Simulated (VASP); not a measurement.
Here is the system:

```xyz
3
Lattice="0.0000 2.9475 2.9475 2.9475 0.0000 2.9475 2.9475 2.9475 0.0000" Properties=species:S:1:pos:R:3 pbc="T T T"
Pb     0.0000     0.0000     0.0000
F      1.4737     1.4737     1.4737
F      4.4212     4.4212     4.4212
```

The numbers are results of PBEsol GGA, VASP's PBE PAW potentials (set 64) (plane waves; VASP), not measurements. Numerical set-up: 620 eV cut-off, 7×7×7 Γ-centred mesh, Gaussian smearing of 0.050 eV, potentials Pb_d F.

Energy and stress use the plane-wave basis of the starting cell.

Problem. The ions, cell shape and volume at an external pressure of 5.0 GPa are relaxed. Predict the relaxed structure.

Solution. 
```xyz
3
Lattice="0.0000 2.8909 2.8909 2.8909 0.0000 2.8909 2.8909 2.8909 0.0000" Properties=species:S:1:pos:R:3 pbc="T T T"
Pb     0.0000     0.0000     0.0000
F      1.4454     1.4454     1.4454
F      4.3363     4.3363     4.3363
```
Space group Fm-3m (225), at a tolerance of 0.03 Å.

Problem. How do energy and volume change from the first to the last step?

Solution. The energy (σ→0) changes by +13.9 meV/atom and the volume by -5.6 %, in 3 ionic steps.

The compound is PbF2 in the fluorite structure, the β form. This run relaxes it under an external pressure of 5 GPa. Symmetry was kept, so distortions that lower it aren't found.
